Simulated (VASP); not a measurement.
Input of a VASP 6.6.1 run:

The input INCAR:

```
SYSTEM = TePtS
PREC = Accurate ; ENCUT = 520
EDIFF = 1E-6 ; ISMEAR = 0
SIGMA = 0.02 ; LREAL = .FALSE.
LASPH = .TRUE. ; NELM = 100
ALGO = Normal ; ISIF = 2
LWAVE = .FALSE. ; LCHARG = .FALSE.
LDIPOL = .TRUE. ; IDIPOL = 3
DIPOL = 0.5 0.5 0.500 ; GGA = PE
IVDW = 12 ; NBANDS = 18
```

The input KPOINTS:

```
Automatic mesh
0
G
  9 9 1
  0 0 0
```

The input POSCAR:

```
TePtS
1.0
    3.7641803022      0.0000000000      0.0000000000
   -1.8820901511      3.2598757661      0.0000000000
    0.0000000000      0.0000000000     32.0000000000
Pt S Te
1 1 1
Direct
    0.0000000000      0.0000000000      0.5027110289
    0.3333333333      0.6666666667      0.5402411376
    0.6666666667      0.3333333333      0.4570478335
```

Potentials or basis: VASP PAW PBE potentials, release 64 (Pt, S, Te).

Command:

```sh
$ cat potpaw_PBE.64/Pt/POTCAR potpaw_PBE.64/S/POTCAR potpaw_PBE.64/Te/POTCAR > POTCAR
$ mpirun -np 1 vasp_std > vasp.out
```

Task: What does it give for the dispersion energy per atom?

Result: -0.310 eV.

Task: Estimate the band gap on the k mesh.

Result: 0.87 eV, indirect (least direct gap 1.30 eV).

Forces on the atoms (eV/Å):
```
Pt   0.000  0.000 -0.001
S    0.000  0.000 -0.032
Te   0.000  0.000  0.033
```

Caveat: spin-orbit coupling is left out, which moves the levels of the heavy elements.

The PBE+D3(BJ) single point behind this (3 atoms in its input) took 2.1 min of wall time on one MPI rank of AMD EPYC 7R13 (Zen 3). The host was shared, so the time is rough.
